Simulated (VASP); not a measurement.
# SmSb (Fm-3m) in VASP: a series of runs

One crystal, SmSb, is run at these levels: PBEsol, LDA; tasks: electric field gradients.

Everything below comes from runs of VASP 6.6.1. Logs are shortened: lines on timing, memory, paths and dates and some standing lists are left out, and cuts for length are marked.

## 1. The crystal as given

It takes space group Fm-3m (No. 225, cubic). The conventional cell has a = 6.437 Å, b = 6.437 Å, c = 6.437 Å, α = 90.00°, β = 90.00°, γ = 90.00°. Around Sm (site symmetry m-3m) lie 6 Sb at 3.22 Å. Sb (site symmetry m-3m) is surrounded by 6 Sm at 3.22 Å.

The cell was relaxed by an earlier calculation.

## 2. Electric field gradients, PBEsol, collinear spin, typed start

INCAR

```
PREC = Accurate ; ENCUT = 520
EDIFF = 1E-8 ; ISMEAR = -1
SIGMA = 0.05 ; LREAL = F
LASPH = T ; NELM = 150
ALGO = Normal ; ISIF = 2
LWAVE = F ; LCHARG = F
ISPIN = 2 ; MAGMOM = 5 0
LORBIT = 11 ; LMAXMIX = 6
GGA = PS ; LEFG = T
NBANDS = 22
```

KPOINTS

```
regular mesh
0
Gamma
  10 10 10
```

POSCAR

```
SmSb
1.0
    0.0000000000      3.2185892416      3.2185892416
    3.2185892416      0.0000000000      3.2185892416
    3.2185892416      3.2185892416      0.0000000000
Sm Sb
1 1
Direct
    0.0000000000      0.0000000000      0.0000000000
    0.5000000000      0.5000000000      0.5000000000
```

Potentials or basis: VASP PAW PBE potentials, release 64 (Sm, Sb).

Launch:

```console
$ cat potpaw_PBE.64/Sm/POTCAR potpaw_PBE.64/Sb/POTCAR > POTCAR
$ mpirun -np 1 vasp_std > vasp.out
```

OUTCAR:

```text
PREC = Accurate
   ENCUT = 520
   EDIFF = 1E-8
   ISMEAR = -1
   LREAL = F
   LASPH = T
   NELM = 150
   ISIF = 2
   ISPIN = 2
   LORBIT = 11
   GGA = PS

 ion  position               nearest neighbor table
   1  0.000  0.000  0.000-   2 3.22   2 3.22   2 3.22   2 3.22   2 3.22   2 3.22
   2  0.500  0.500  0.500-   1 3.22   1 3.22   1 3.22   1 3.22   1 3.22   1 3.22

  LATTYP: Found a face centered cubic cell.
 ALAT       =     6.4371784832

  Lattice vectors:

 A1 = (   0.0000000000,   3.2185892416,   3.2185892416)
 A2 = (   3.2185892416,   0.0000000000,   3.2185892416)
 A3 = (   3.2185892416,   3.2185892416,   0.0000000000)

Analysis of symmetry for initial positions (statically):
=====================================================================
 Subroutine PRICEL returns:
 Original cell was already a primitive cell.

 Routine SETGRP: Setting up the symmetry group for a
 face centered cubic supercell.

 Subroutine GETGRP returns: Found 48 space group operations
 (whereof 48 operations were pure point group operations)
 out of a pool of 48 trial point group operations.

The static configuration has the point symmetry O_h .

Analysis of symmetry for dynamics (positions and initial velocities):
=====================================================================
 Subroutine PRICEL returns:
 Original cell was already a primitive cell.

 Routine SETGRP: Setting up the symmetry group for a
 face centered cubic supercell.

 Subroutine GETGRP returns: Found 48 space group operations
 (whereof 48 operations were pure point group operations)
 out of a pool of 48 trial point group operations.

The dynamic configuration has the point symmetry O_h .

Analysis of structural, dynamic, and magnetic symmetry:
=====================================================================
 Subroutine PRICEL returns:
 Original cell was already a primitive cell.

 Routine SETGRP: Setting up the symmetry group for a
 face centered cubic supercell.

[... 168 lines left out ...]
      5      -5.2862      1.00000
      6       3.0931      0.99982
[... 589 lines left out ...]
     21       9.3822      0.00000
     22      12.5719      0.00000

 [... further k-points ...]

 spin component 2

 k-point     1 :       0.0000    0.0000    0.0000
  band No.  band energies     occupation
      1     -33.6415      1.00000
      2     -13.7935      1.00000
      3     -13.7935      1.00000
      4     -13.7935      1.00000
      5      -5.3136      1.00000
      6       4.4076      0.00000
[... 589 lines left out ...]
     21       9.9968      0.00000
     22      12.9048      0.00000

 [... further k-points ...]

------------------------ aborting loop because EDIFF is reached ----------------------------------------

  FORCE on cell =-STRESS in cart. coord.  units (eV):
  Direction    XX          YY          ZZ          XY          YZ          ZX
  --------------------------------------------------------------------------------------
  -------------------------------------------------------------------------------------
  Total       -1.0216174     -1.0216174     -1.0216174      0.0000000      0.0000000      0.0000000
  in kB      -24.5455173    -24.5455173    -24.5455173      0.0000000      0.0000000      0.0000000
  external PRESSURE =     -24.5455173 kB  Pullay stress =       0.0000000 kB

 VOLUME and BASIS-vectors are now :
 -----------------------------------------------------------------------------
  energy-cutoff  :      520.00
  volume of cell :       66.68
      direct lattice vectors                 reciprocal lattice vectors
     0.000000000  3.218589242  3.218589242    -0.155347565  0.155347565  0.155347565
     3.218589242  0.000000000  3.218589242     0.155347565 -0.155347565  0.155347565
     3.218589242  3.218589242  0.000000000     0.155347565  0.155347565 -0.155347565

 POSITION                                       TOTAL-FORCE (eV/Angst)
 -----------------------------------------------------------------------------------
      0.00000      0.00000      0.00000         0.000000     -0.000000      0.000000
      3.21859      3.21859      3.21859        -0.000000      0.000000     -0.000000
 -----------------------------------------------------------------------------------
    total drift:                               -0.000000      0.000000      0.000000

  FREE ENERGIE OF THE ION-ELECTRON SYSTEM (eV)
  ---------------------------------------------------
  free  energy   TOTEN  =       -16.1109581618 eV

  energy  without entropy=      -16.0098509231  energy(sigma->0) =      -16.06040454

 Electric field gradients (V/A^2)
---------------------------------------------------------------------
 ion       V_xx      V_yy      V_zz      V_xy      V_xz      V_yz
---------------------------------------------------------------------
   1       0.000    -0.000    -0.000     0.001     0.001     0.001
   2      -0.000    -0.000    -0.000    -0.000    -0.000    -0.000
---------------------------------------------------------------------

 Electric field gradients after diagonalization (V/A^2)
 (convention: |V_zz| > |V_xx| > |V_yy|)
----------------------------------------------------------------------
 ion       V_xx      V_yy      V_zz     asymmetry (V_yy - V_xx)/ V_zz
----------------------------------------------------------------------
   1      -0.001    -0.001     0.003       0.000
   2       0.000     0.000    -0.000       0.000
----------------------------------------------------------------------

           NMR quadrupolar parameters

 Cq : quadrupolar parameter    Cq=e*Q*V_zz/h
 eta: asymmetry parameters     (V_yy - V_xx)/ V_zz
 Q  : nuclear electric quadrupole moment in mb (millibarn)
----------------------------------------------------------------------
 ion       Cq(MHz)       eta       Q (mb)
----------------------------------------------------------------------
   1       0.000       0.000       1.000
   2      -0.000       0.000       1.000
----------------------------------------------------------------------

 total charge

# of ion       s       p       d       f       tot
--------------------------------------------------
    1        2.024   5.630   0.410   5.419  13.484
    2        1.136   1.370   0.009   0.000   2.516
--------------------------------------------------
tot          3.160   7.001   0.419   5.419  16.000

 magnetization (x)

# of ion       s       p       d       f       tot
--------------------------------------------------
    1       -0.015  -0.088   0.042   5.378   5.318
    2       -0.008  -0.079   0.001   0.000  -0.086
--------------------------------------------------
tot         -0.023  -0.167   0.043   5.378   5.232
```

OSZICAR:

```text
N       E                     dE             d eps       ncg     rms          rms(c)
DAV:   1     0.129912120659E+03    0.12991E+03   -0.75289E+03  5632   0.340E+03
DAV:   2     0.792537494163E+01   -0.12199E+03   -0.10868E+03  5914   0.308E+02
[... 26 lines left out ...]
DAV:  29    -0.161109578805E+02   -0.20644E-06   -0.16012E-07  7184   0.980E-03    0.681E-03
DAV:  30    -0.161109582909E+02   -0.41038E-06   -0.10039E-07  6210   0.740E-03    0.742E-03
DAV:  31    -0.161109582141E+02    0.76741E-07   -0.16589E-08  3722   0.353E-03    0.276E-03
DAV:  32    -0.161109582025E+02    0.11643E-07   -0.71511E-09  3720   0.189E-03    0.127E-03
DAV:  33    -0.161109581620E+02    0.40462E-07   -0.39901E-09  3070   0.157E-03    0.258E-04
DAV:  34    -0.161109581618E+02    0.20691E-09   -0.10181E-08  3662   0.808E-04
   1 F= -.16110958E+02 E0= -.16060405E+02  d E =-.101107E+00  mag=     5.3837
```

stdout:

```text
POSCAR found type information on POSCAR SmSb
 POSCAR found :  2 types and       2 ions
 scaLAPACK will be used
 -----------------------------------------------------------------------------
|                                                                             |
|                                                                             |
|     You enforced a specific xc type in the INCAR file but a different       |
|     I HOPE YOU KNOW WHAT YOU ARE DOING!                                     |
|                                                                             |
 -----------------------------------------------------------------------------

 LDA part: xc-table for (Slater+PW92), standard interpolation
 POSCAR, INCAR and KPOINTS ok, starting setup
 FFT: planning ... GRIDC
 FFT: planning ... GRID_SOFT
 FFT: planning ... GRID
 WAVECAR not read
 entering main loop
ion   1

ion   2
```

It took 3.6 min on 1 thread of Intel Xeon 6975P-C (Granite Rapids), shared host; peak memory 0.33 GiB.

What came out:

```yaml
Free_energy: -16.1110 eV
Pressure: -2.5 GPa
Band_gap_on_the_k_mesh: none (metal or under the smearing width)
Net_moment: 5.38 μB per cell
Site_moments: Sm +5.32; Sb -0.09 μB
Valence_electrons_inside_the_program's_atomic_spheres: Sm 13.48; Sb 2.52
```

Electric field gradients, principal values (V/Å²):
```
atom     Vxx     Vyy    Vzz
1 Sm  -0.001  -0.001  0.003
2 Sb   0.000   0.000  0.000
```

Caveat: the magnetic or orbital state may not be the lowest; the PAW data sets were made with another functional, which shifts forces and pressure a little; spin-orbit coupling is left out, which moves the levels of the heavy elements; without U or exact exchange the f levels are misplaced, which can shift volumes.

## 3. Electric field gradients, LDA, collinear spin, typed start

INCAR

```
SYSTEM = SmSb
PREC     = Accurate       ! precision mode
ENCUT    = 520            ! plane-wave cutoff, eV
EDIFF    = 1E-8           ! SCF threshold, eV
ISMEAR   = -1             ! smearing method
SIGMA    = 0.05           ! smearing width, eV
LREAL    = .FALSE.        ! projectors in reciprocal space
LASPH    = .TRUE.         ! aspherical terms in the spheres
NELM     = 150            ! most SCF steps
ALGO     = Normal         ! electronic algorithm
ISIF     = 2              ! what is computed and relaxed
LWAVE    = .FALSE.        ! write WAVECAR
LCHARG   = .FALSE.        ! write CHGCAR
ISPIN    = 2              ! spin polarisation
MAGMOM   = 5 0            ! initial moments
LORBIT   = 11             ! projections on sites
LMAXMIX  = 6              ! l up to which the mixer works
GGA      = CA             ! functional
LEFG     = .TRUE.       
NBANDS   = 22             ! bands
```

KPOINTS

```
regular mesh
0
G
  10 10 10
  0 0 0
```

POSCAR is that of step 2.

Potentials or basis: VASP PAW PBE potentials, release 64 (Sm, Sb).

Launch:

```console
$ cat potpaw_PBE.64/Sm/POTCAR potpaw_PBE.64/Sb/POTCAR > POTCAR
$ mpirun -np 1 vasp_std > vasp.out
```

OUTCAR:

```text
SYSTEM = SmSb
   PREC = Accurate
   ENCUT = 520
   EDIFF = 1E-8
   ISMEAR = -1
   LREAL = .FALSE.
   LASPH = .TRUE.
   NELM = 150
   ISIF = 2
   ISPIN = 2
   LORBIT = 11
   GGA = CA

 ion  position               nearest neighbor table
   1  0.000  0.000  0.000-   2 3.22   2 3.22   2 3.22   2 3.22   2 3.22   2 3.22
   2  0.500  0.500  0.500-   1 3.22   1 3.22   1 3.22   1 3.22   1 3.22   1 3.22

  LATTYP: Found a face centered cubic cell.
 ALAT       =     6.4371784832

[... 1448 lines left out ...]
---------------------------------------------------------------------

 Electric field gradients after diagonalization (V/A^2)
 (convention: |V_zz| > |V_xx| > |V_yy|)
----------------------------------------------------------------------
 ion       V_xx      V_yy      V_zz     asymmetry (V_yy - V_xx)/ V_zz
----------------------------------------------------------------------
   1      -0.001    -0.001     0.002       0.000
   2       0.000     0.000    -0.000       0.000
----------------------------------------------------------------------

           NMR quadrupolar parameters

 Cq : quadrupolar parameter    Cq=e*Q*V_zz/h
 eta: asymmetry parameters     (V_yy - V_xx)/ V_zz
 Q  : nuclear electric quadrupole moment in mb (millibarn)
----------------------------------------------------------------------
 ion       Cq(MHz)       eta       Q (mb)
----------------------------------------------------------------------
   1       0.000       0.000       1.000
   2      -0.000       0.000       1.000
----------------------------------------------------------------------

 total charge

# of ion       s       p       d       f       tot
--------------------------------------------------
    1        2.021   5.606   0.412   5.434  13.473
    2        1.148   1.374   0.009   0.000   2.531
--------------------------------------------------
tot          3.169   6.980   0.421   5.434  16.004

 magnetization (x)

# of ion       s       p       d       f       tot
--------------------------------------------------
    1       -0.010  -0.073   0.033   5.390   5.340
    2       -0.007  -0.076   0.001   0.000  -0.082
--------------------------------------------------
tot         -0.018  -0.149   0.035   5.390   5.258
```

Run time: 4.1 min. Hardware: 1 thread of Intel Xeon 6975P-C (Granite Rapids), shared host; peak memory 0.26 GiB.

What came out:

```
Free energy                                           : -16.2440 eV
Pressure                                              : -3.9 GPa
Band gap on the k mesh                                : none (metal or under the smearing width)
Net moment                                            : 5.39 μB per cell
Site moments                                          : Sm +5.34; Sb -0.08 μB
Valence electrons inside the program's atomic spheres : Sm 13.47; Sb 2.53
```

Levels at points of the mesh, in eV from the Fermi level:
Spin up:
```csv
k point,band 12,band 13,band 14,band 15,band 16,band 17
"(0.00, 0.00, 0.00)",-0.07,1.66,1.66,1.66,1.97,1.97
"(0.50, 0.00, 0.00)",-0.10,-0.10,-0.07,-0.06,3.89,3.89
"(0.50, 0.50, 0.00)",-0.11,-0.07,0.45,0.65,0.65,3.55
```
Spin down:
| k point | band 5 | band 6 | band 7 | band 8 | band 9 | band 10 | band 11 | band 12 |
| --- | --- | --- | --- | --- | --- | --- | --- | --- |
| (0.00, 0.00, 0.00) | -8.84 | 0.87 | 0.87 | 0.87 | 2.38 | 2.38 | 2.38 | 3.17 |
| (0.50, 0.00, 0.00) | -7.57 | -2.97 | -0.91 | -0.91 | 2.94 | 3.30 | 3.30 | 3.41 |
| (0.50, 0.50, 0.00) | -8.05 | -1.49 | 0.06 | 0.06 | 0.74 | 3.33 | 3.36 | 3.39 |

Electric field gradients, principal values (V/Å²):
```csv
atom,Vxx,Vyy,Vzz
1 Sm,-0.001,-0.001,0.002
2 Sb,0.000,0.000,0.000
```

Caveat: the magnetic or orbital state may not be the lowest; the PAW data sets were made with another functional, which shifts forces and pressure a little; spin-orbit coupling is left out, which moves the levels of the heavy elements; without U or exact exchange the f levels are misplaced, which can shift volumes. The state reached can hang on the start; a lower one may exist.
